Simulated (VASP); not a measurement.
# Mn5Ge3 with r2SCAN + rVV10: from relaxation to properties, part 8 of 11

How well does r2SCAN + rVV10 reproduce what experiment finds for Mn5Ge3? The cell is relaxed first, and properties follow on it. The start is a computed cell from the Materials Project.

VASP 6.6.1; r2SCAN with rVV10, spin-polarised from a ferromagnetic start; plane waves and PAW (Mn_pv, Ge_d).

Still holding for the runs below: The magnetic state follows from one typed start and may not be the lowest. The k-mesh is coarse for a metal.

So far, moment of the cell, from the last line of the log (μB): step 2 (full relaxation (r2SCAN + rVV10)) 30.4; step 5 (band structure (r2SCAN + rVV10)) 30.4; step 6 (density of states (r2SCAN + rVV10)) 30.2.

## 7. Electric field gradients (r2SCAN + rVV10) (continued)

OUTCAR, selected parts (step 7):

```text
   k-points           NKPTS =      9   k-points in BZ     NKDIM =      9   number of bands    NBANDS=    158

   NELECT =     214.0000    total number of electrons

 E-fermi :   8.9977

 spin component 1
 k-point     1 :       0.0000    0.0000    0.0000
  band No.  band energies     occupation
    ...
    115       7.5952      1.00000
    116       7.6440      1.00000
    117       7.6441      1.00000
    118       8.0208      1.00000
    119       8.0709      1.00000
    120       9.1269      0.06029
    121       9.1270      0.06023
    122       9.3711     -0.01198
    123       9.3712     -0.01198
    124       9.4720     -0.00202
    ...

 k-point     2 :       0.3333    0.0000    0.0000
  band No.  band energies     occupation
    ...
    117       7.6405      1.00000
    118       7.6506      1.00000
    119       7.7616      1.00000
    120       8.4933      1.00105
    121       8.5570      1.00392
    122       9.1907     -0.02108
    123       9.2664     -0.03362
    124       9.4061     -0.00696
    125       9.5254     -0.00061
    126       9.9874     -0.00000
    ...

  Total       -0.1226457     -0.1226457     -0.0181633     -0.0000000      0.0000000      0.0000000
  in kB       -0.8939848     -0.8939848     -0.1323953     -0.0000000      0.0000000      0.0000000
  external PRESSURE =      -0.6401216 kB  Pullay stress =       0.0000000 kB

 POSITION                                       TOTAL-FORCE (eV/Angst)
 -----------------------------------------------------------------------------------
      0.86413      1.49672      3.72351         0.000195      0.000338      0.000000
     -2.71086      4.69535      3.72351         0.000195     -0.000338      0.000000
      5.42172      0.00000      3.72351        -0.000390     -0.000000      0.000000
      1.72826      0.00000      1.24117         0.000390     -0.000000     -0.000000
     -0.00000      4.12805      0.00000         0.000000     -0.000000      0.000000
      2.71086      4.69535      1.24117        -0.000195     -0.000338      0.000000
      3.57499      2.06402      0.00000         0.000000     -0.000000      0.000000
     -0.86413      1.49672      1.24117        -0.000195      0.000338      0.000000
     -0.00000      4.12805      2.48234         0.000000     -0.000000      0.000000
      3.57499      2.06402      2.48234         0.000000     -0.000000      0.000000
      4.32727      0.00000      1.24117         0.000559     -0.000000     -0.000000
      2.16363      3.74753      3.72351         0.000279      0.000484     -0.000000
     -2.16363      3.74753      1.24117        -0.000279      0.000484     -0.000000
     -1.41136      2.44454      3.72351         0.000279     -0.000484     -0.000000
      1.41136      2.44454      1.24117        -0.000279     -0.000484     -0.000000
      2.82272      0.00000      3.72351        -0.000559     -0.000000     -0.000000
 -----------------------------------------------------------------------------------
    total drift:                                0.000047      0.000081      0.000000

  FREE ENERGIE OF THE ION-ELECTRON SYSTEM (eV)
  ---------------------------------------------------
  free  energy   TOTEN  =      -229.2139214470 eV

  energy  without entropy=     -229.2042188613  energy(sigma->0) =     -229.21068725

 Electric field gradients after diagonalization (V/A^2)
 (convention: |V_zz| > |V_xx| > |V_yy|)
----------------------------------------------------------------------
 ion       V_xx      V_yy      V_zz     asymmetry (V_yy - V_xx)/ V_zz
----------------------------------------------------------------------
   1      16.689     8.216   -24.906       0.340
   2      16.692     8.223   -24.915       0.340
   3      16.692     8.223   -24.915       0.340
   4      16.692     8.223   -24.915       0.340
   5      24.811    24.797   -49.608       0.000
   6      16.689     8.216   -24.906       0.340
   7      24.811    24.797   -49.608       0.000
   8      16.692     8.223   -24.915       0.340
   9      24.811    24.797   -49.608       0.000
  10      24.811    24.797   -49.608       0.000
  11     -68.904   -13.246    82.150       0.678
  12     -68.915   -13.235    82.149       0.678
  13     -68.904   -13.246    82.150       0.678
  14     -68.904   -13.246    82.150       0.678
  15     -68.915   -13.235    82.149       0.678
  16     -68.904   -13.246    82.150       0.678
----------------------------------------------------------------------

[... 15 parts as in an earlier step ...]

[... 7 further parts left out ...]
```

Numbers from this step:

```
SCF cycles                                        : 22
bands                                             : 158
irreducible k-points                              : 9
free energy (TOTEN)                               : -229.2139 eV
Fermi energy                                      : 8.998 eV
pressure                                          : -0.06401 GPa
moment of the cell, from the last line of the log : 30.43 μB
```

Electric field gradients, by row:

```csv
atom,Vxx (V/Å²),Vyy (V/Å²),Vzz (V/Å²),asymmetry
Mn1,16.69,8.216,-24.91,0.34
Mn2,16.69,8.223,-24.91,0.34
Mn3,16.69,8.223,-24.91,0.34
Mn4,16.69,8.223,-24.91,0.34
Mn5,24.81,24.8,-49.61,0
Mn6,16.69,8.216,-24.91,0.34
Mn7,24.81,24.8,-49.61,0
Mn8,16.69,8.223,-24.91,0.34
Mn9,24.81,24.8,-49.61,0
Mn10,24.81,24.8,-49.61,0
Ge11,-68.9,-13.25,82.15,0.678
Ge12,-68.92,-13.23,82.15,0.678
Ge13,-68.9,-13.25,82.15,0.678
Ge14,-68.9,-13.25,82.15,0.678
Ge15,-68.92,-13.23,82.15,0.678
Ge16,-68.9,-13.25,82.15,0.678
```

The largest gradient, 82.15 V/Å², sits on Ge11 and like sites; times the quadrupole moment of a nucleus that has one, it gives the coupling that NMR and NQR see.

## 8. Volume scan with r2SCAN + rVV10

An equation of state needs energies on both sides of the minimum, all on one mesh and cutoff.

The input, INCAR:

```
SYSTEM = Mn5Ge3
PREC = Accurate
ENCUT = 410
EDIFF = 1E-06
NELM = 100
ISMEAR = 1
SIGMA = 0.2
LREAL = .FALSE.
ALGO = Normal
METAGGA = R2SCAN
LUSE_VDW = .TRUE.
IVDW_NL = 2
BPARAM = 11.95
CPARAM = 0.0093
LASPH = .TRUE.
NBANDS = 158
ISPIN = 2
MAGMOM = 3.491 3.491 3.491 3.491 2.748 3.491 2.748 3.491 2.748 2.748 -0.225 -0.225 -0.225 -0.225 -0.225 -0.225
LMAXMIX = 4
LORBIT = 11
LWAVE = .FALSE.
LCHARG = .FALSE.
KPAR = 4
NCORE = 2
ISIF = 2
```

The input, POSCAR:

```
Mn5Ge3
1.0
    7.0040270768      0.0000000000      0.0000000000
   -3.5020135384      6.0656653773      0.0000000000
    0.0000000000      0.0000000000      4.8633356709
Mn Ge
10 6
Direct
    0.2417158523      0.2417158523      0.7500000000
    0.0000000000      0.7582841377      0.7500000000
    0.7582841377      0.0000000000      0.7500000000
    0.2417158523      0.0000000000      0.2500000000
    0.3333333300      0.6666666700      0.0000000000
    0.7582841377      0.7582841377      0.2500000000
    0.6666666700      0.3333333300      0.0000000000
    0.0000000000      0.2417158523      0.2500000000
    0.3333333300      0.6666666700      0.5000000000
    0.6666666700      0.3333333300      0.5000000000
    0.6052136871      0.0000000000      0.2500000000
    0.6052136871      0.6052136871      0.7500000000
    0.0000000000      0.6052136871      0.2500000000
    0.0000000000      0.3947863129      0.7500000000
    0.3947863129      0.3947863129      0.2500000000
    0.3947863129      0.0000000000      0.7500000000
```

The input, KPOINTS:

```
Automatic mesh
0
Gamma
3 3 4
0 0 0
```

The projector-augmented-wave data sets are Mn_pv and Ge_d (PBE family, release 64).

Started as:

```bash
$ mpirun -np 8 vasp_std
```

The program printed:

```text
[... set-up lines as in an earlier step ...]
 entering main loop
       N       E                     dE             d eps       ncg     rms          rms(c)
Total rVV10 correction in eV:      5.4218312   219.4640394
Total rVV10 correction in eV:      5.4218312   219.4640394
Total rVV10 correction in eV:      5.4218312   219.4640394
Total rVV10 correction in eV:      5.4218312   219.4640394
DAV:   1     0.279732183881E+04    0.27973E+04   -0.76401E+04  6980   0.300E+03
DAV:   2     0.321600089276E+03   -0.24757E+04   -0.23164E+04  5688   0.797E+02
DAV:   3    -0.221076198195E+03   -0.54268E+03   -0.49064E+03  5702   0.252E+02
DAV:   4    -0.268220417602E+03   -0.47144E+02   -0.45858E+02  6078   0.810E+01
DAV:   5    -0.269586866406E+03   -0.13664E+01   -0.13631E+01  6192   0.164E+01    0.454E+01
Total rVV10 correction in eV:      5.1665755   219.4640336
Total rVV10 correction in eV:      5.1665755   219.4640336
Total rVV10 correction in eV:      5.1665755   219.4640336
Total rVV10 correction in eV:      5.1665755   219.4640336
DAV:   6    -0.236202505979E+03    0.33384E+02   -0.98648E+01  6050   0.536E+01    0.465E+01
Total rVV10 correction in eV:      5.2137837   219.4640326
Total rVV10 correction in eV:      5.2137837   219.4640326
Total rVV10 correction in eV:      5.2137837   219.4640326
Total rVV10 correction in eV:      5.2137837   219.4640326
DAV:   7    -0.239420629115E+03   -0.32181E+01   -0.44377E+01  6056   0.435E+01    0.443E+01
Total rVV10 correction in eV:      5.2358824   219.4640343
Total rVV10 correction in eV:      5.2358824   219.4640343
Total rVV10 correction in eV:      5.2358824   219.4640343
Total rVV10 correction in eV:      5.2358824   219.4640343
DAV:   8    -0.227268075868E+03    0.12153E+02   -0.16294E+01  5950   0.265E+01    0.129E+01
Total rVV10 correction in eV:      5.2219598   219.4640331
Total rVV10 correction in eV:      5.2219598   219.4640331
Total rVV10 correction in eV:      5.2219598   219.4640331
Total rVV10 correction in eV:      5.2219598   219.4640331
DAV:   9    -0.228618294251E+03   -0.13502E+01   -0.29358E+00  6000   0.580E+00    0.751E+00
Total rVV10 correction in eV:      5.1979008   219.4640331
Total rVV10 correction in eV:      5.1979008   219.4640331
Total rVV10 correction in eV:      5.1979008   219.4640331
Total rVV10 correction in eV:      5.1979008   219.4640331
DAV:  10    -0.228594851352E+03    0.23443E-01   -0.86536E-01  6194   0.384E+00    0.448E+00
Total rVV10 correction in eV:      5.1974109   219.4640331
Total rVV10 correction in eV:      5.1974109   219.4640331
Total rVV10 correction in eV:      5.1974109   219.4640331
Total rVV10 correction in eV:      5.1974109   219.4640331
DAV:  11    -0.228780703521E+03   -0.18585E+00   -0.20910E-01  5868   0.204E+00    0.217E+00
Total rVV10 correction in eV:      5.1964173   219.4640331
Total rVV10 correction in eV:      5.1964173   219.4640331
Total rVV10 correction in eV:      5.1964173   219.4640331
Total rVV10 correction in eV:      5.1964173   219.4640331
DAV:  12    -0.228803820285E+03   -0.23117E-01   -0.36427E-02  6060   0.883E-01    0.658E-01
Total rVV10 correction in eV:      5.1959542   219.4640332
Total rVV10 correction in eV:      5.1959542   219.4640332
Total rVV10 correction in eV:      5.1959542   219.4640332
Total rVV10 correction in eV:      5.1959542   219.4640332
DAV:  13    -0.228806084886E+03   -0.22646E-02   -0.10548E-02  6008   0.296E-01    0.329E-01
Total rVV10 correction in eV:      5.1955702   219.4640332
Total rVV10 correction in eV:      5.1955702   219.4640332
Total rVV10 correction in eV:      5.1955702   219.4640332
Total rVV10 correction in eV:      5.1955702   219.4640332
DAV:  14    -0.228805892094E+03    0.19279E-03   -0.11698E-03  6014   0.137E-01    0.107E-01
Total rVV10 correction in eV:      5.1960906   219.4640332
Total rVV10 correction in eV:      5.1960906   219.4640332
Total rVV10 correction in eV:      5.1960906   219.4640332
Total rVV10 correction in eV:      5.1960906   219.4640332
DAV:  15    -0.228805981495E+03   -0.89401E-04   -0.25368E-04  6280   0.644E-02    0.596E-02
Total rVV10 correction in eV:      5.1962536   219.4640332
Total rVV10 correction in eV:      5.1962536   219.4640332
Total rVV10 correction in eV:      5.1962536   219.4640332
Total rVV10 correction in eV:      5.1962536   219.4640332
DAV:  16    -0.228805942515E+03    0.38980E-04   -0.68766E-05  5952   0.359E-02    0.243E-02
Total rVV10 correction in eV:      5.1963084   219.4640332
Total rVV10 correction in eV:      5.1963084   219.4640332
Total rVV10 correction in eV:      5.1963084   219.4640332
Total rVV10 correction in eV:      5.1963084   219.4640332
DAV:  17    -0.228805916583E+03    0.25932E-04   -0.69165E-06  5550   0.105E-02    0.126E-02
Total rVV10 correction in eV:      5.1963208   219.4640332
Total rVV10 correction in eV:      5.1963208   219.4640332
Total rVV10 correction in eV:      5.1963208   219.4640332
Total rVV10 correction in eV:      5.1963208   219.4640332
DAV:  18    -0.228805924864E+03   -0.82805E-05   -0.19424E-06  4680   0.530E-03    0.766E-03
Total rVV10 correction in eV:      5.1963326   219.4640332
Total rVV10 correction in eV:      5.1963326   219.4640332
Total rVV10 correction in eV:      5.1963326   219.4640332
Total rVV10 correction in eV:      5.1963326   219.4640332
DAV:  19    -0.228805903810E+03    0.21054E-04   -0.71772E-07  3626   0.499E-03    0.148E-03
Total rVV10 correction in eV:      5.1963343   219.4640332
Total rVV10 correction in eV:      5.1963343   219.4640332
Total rVV10 correction in eV:      5.1963343   219.4640332
Total rVV10 correction in eV:      5.1963343   219.4640332
DAV:  20    -0.228805901354E+03    0.24566E-05   -0.29961E-07  3018   0.188E-03    0.835E-04
Total rVV10 correction in eV:      5.1963346   219.4640332
Total rVV10 correction in eV:      5.1963346   219.4640332
Total rVV10 correction in eV:      5.1963346   219.4640332
Total rVV10 correction in eV:      5.1963346   219.4640332
DAV:  21    -0.228805901605E+03   -0.25098E-06   -0.32173E-08  3024   0.781E-04
Total rVV10 correction in eV:      5.1963349   219.4640332
Total rVV10 correction in eV:      5.1963349   219.4640332
Total rVV10 correction in eV:      5.1963349   219.4640332
Total rVV10 correction in eV:      5.1963349   219.4640332
Total rVV10 correction in eV:      5.1963347   219.4640332
Total rVV10 correction in eV:      5.1963347   219.4640332
Total rVV10 correction in eV:      5.1963347   219.4640332
Total rVV10 correction in eV:      5.1963347   219.4640332
   1 F= -.22880590E+03 E0= -.22881125E+03  d E =0.160476E-01  mag=    28.8630
```

Run time: 3 min. Hardware: 8 MPI ranks of Intel Xeon 6975P-C (Granite Rapids), shared host; peak memory 3.8 GiB.

OUTCAR, selected parts (step 8):

```text
   ENCUT  =  410.0 eV  30.13 Ry    5.49 a.u.  11.56 11.56  8.03*2*pi/ulx,y,z

   NELECT =     214.0000    total number of electrons

 E-fermi :   9.7085

 spin component 1
 k-point     1 :       0.0000    0.0000    0.0000
  band No.  band energies     occupation
    ...
    115       8.5275      1.00000
    116       8.5839      1.00000
    117       8.5839      1.00000
    118       8.9560      1.00000
    119       8.9726      1.00000
    120      10.0990     -0.00930
    121      10.0990     -0.00929
    122      10.5052     -0.00000
    123      10.5079     -0.00000
    124      10.5080     -0.00000
    ...

 k-point     2 :       0.3333   -0.0000    0.0000
  band No.  band energies     occupation
    ...
    117       8.5737      1.00000
    118       8.5915      1.00000
    119       8.6941      1.00000
    120       9.4292      1.03190
    121       9.4941      1.03110
    122      10.2216     -0.00086
    123      10.3312     -0.00005
    124      10.4897     -0.00000
    125      10.5496     -0.00000
    126      11.0883     -0.00000
    ...

  Total       11.0162183     11.0162183     10.5009135      0.0000000      0.0000000      0.0000000
  in kB       85.4245317     85.4245317     81.4286345      0.0000000      0.0000000      0.0000000
  external PRESSURE =      84.0925659 kB  Pullay stress =       0.0000000 kB

 POSITION                                       TOTAL-FORCE (eV/Angst)
 -----------------------------------------------------------------------------------
      0.84649      1.46617      3.64750        -0.047596     -0.082439     -0.000000
     -2.65552      4.59950      3.64750        -0.047596      0.082439     -0.000000
      5.31104      0.00000      3.64750         0.095192     -0.000000      0.000000
      1.69298      0.00000      1.21583        -0.095192     -0.000000     -0.000000
     -0.00000      4.04378      0.00000         0.000000     -0.000000      0.000000
      2.65552      4.59950      1.21583         0.047596      0.082439      0.000000
      3.50201      2.02189      0.00000         0.000000     -0.000000      0.000000
     -0.84649      1.46617      1.21583         0.047596     -0.082439      0.000000
     -0.00000      4.04378      2.43167         0.000000     -0.000000      0.000000
      3.50201      2.02189      2.43167         0.000000     -0.000000      0.000000
      4.23893      0.00000      1.21583        -0.094198     -0.000000     -0.000000
      2.11947      3.67102      3.64750        -0.047099     -0.081578      0.000000
     -2.11947      3.67102      1.21583         0.047099     -0.081578     -0.000000
     -1.38255      2.39464      3.64750        -0.047099      0.081578      0.000000
      1.38255      2.39464      1.21583         0.047099      0.081578      0.000000
      2.76509      0.00000      3.64750         0.094198     -0.000000      0.000000
 -----------------------------------------------------------------------------------
    total drift:                                0.000045      0.000077      0.000000

  FREE ENERGIE OF THE ION-ELECTRON SYSTEM (eV)
  ---------------------------------------------------
  free  energy   TOTEN  =      -228.8059016047 eV

  energy  without entropy=     -228.8219492078  energy(sigma->0) =     -228.81125081

 magnetization (x)
# of ion       s       p       d       tot
------------------------------------------
    1        0.006   0.003   3.357   3.365
    2        0.006   0.003   3.357   3.365
    3        0.006   0.003   3.357   3.365
    4        0.006   0.003   3.357   3.365
    5        0.007   0.001   2.528   2.535
    6        0.006   0.003   3.357   3.365
    7        0.007   0.001   2.528   2.535
    8        0.006   0.003   3.357   3.365
    9        0.007   0.001   2.528   2.535
   10        0.007   0.001   2.528   2.535
   11       -0.034  -0.191   0.008  -0.217
   12       -0.034  -0.191   0.008  -0.217
   13       -0.034  -0.191   0.008  -0.217
   14       -0.034  -0.191   0.008  -0.217
   15       -0.034  -0.191   0.008  -0.217
   16       -0.034  -0.191   0.008  -0.217
--------------------------------------------------
tot         -0.145  -1.123  30.295  29.028

[... 3 parts as in an earlier step ...]

[... 18 further parts left out ...]
```

The scan keeps the cell's shape and the fractional positions fixed.

This step gave:

* SCF cycles: 21
* free energy (TOTEN): -228.8059 eV
* energy at zero smearing: -228.8113 eV
* Fermi energy: 9.709 eV
* pressure: 8.409 GPa
* moment of the cell, from the last line of the log: 28.86 μB

Spin moment in the PAW sphere by atom:

```csv
atom,spin moment in the PAW sphere (μB)
Mn1,3.37
Mn2,3.37
Mn3,3.37
Mn4,3.37
Mn5,2.54
Mn6,3.37
Mn7,2.54
Mn8,3.37
Mn9,2.54
Mn10,2.54
Ge11,-0.22
Ge12,-0.22
Ge13,-0.22
Ge14,-0.22
Ge15,-0.22
Ge16,-0.22
```

Force by atom:

```csv
atom,x (eV/Å),y (eV/Å),z (eV/Å),size
Mn1,-0.0476,-0.0824,0.0000,0.0952
Mn2,-0.0476,0.0824,0.0000,0.0952
Mn3,0.0952,0.0000,0.0000,0.0952
Mn4,-0.0952,0.0000,0.0000,0.0952
Mn5,0.0000,0.0000,0.0000,0.0000
Mn6,0.0476,0.0824,0.0000,0.0952
Mn7,0.0000,0.0000,0.0000,0.0000
Mn8,0.0476,-0.0824,0.0000,0.0952
Mn9,0.0000,0.0000,0.0000,0.0000
Mn10,0.0000,0.0000,0.0000,0.0000
Ge11,-0.0942,0.0000,0.0000,0.0942
Ge12,-0.0471,-0.0816,0.0000,0.0942
Ge13,0.0471,-0.0816,0.0000,0.0942
Ge14,-0.0471,0.0816,0.0000,0.0942
Ge15,0.0471,0.0816,0.0000,0.0942
Ge16,0.0942,0.0000,0.0000,0.0942
```

The pressure here is 8.41 GPa.

[end of part 8 of 11]

[Lines on the potential files, build, host, timing and source positions are cut from VASP's logs without a mark.]

[Logs are printed without paths, hosts, clocks, repeated set-up lines and the standing remarks that a program may print on its own settings, such as how far it seeks lower states.]

[Hosts, paths, dates, database ids (printed as entryN), source tags and the programs' standing remarks are cut or masked in the printed files.]

[A measured line is paired with the nearest computed mode of its activity, which favours agreement.]

[In band tables of VASP the shares of atoms and orbitals are scaled to a sum of 1 inside the atoms' spheres.]
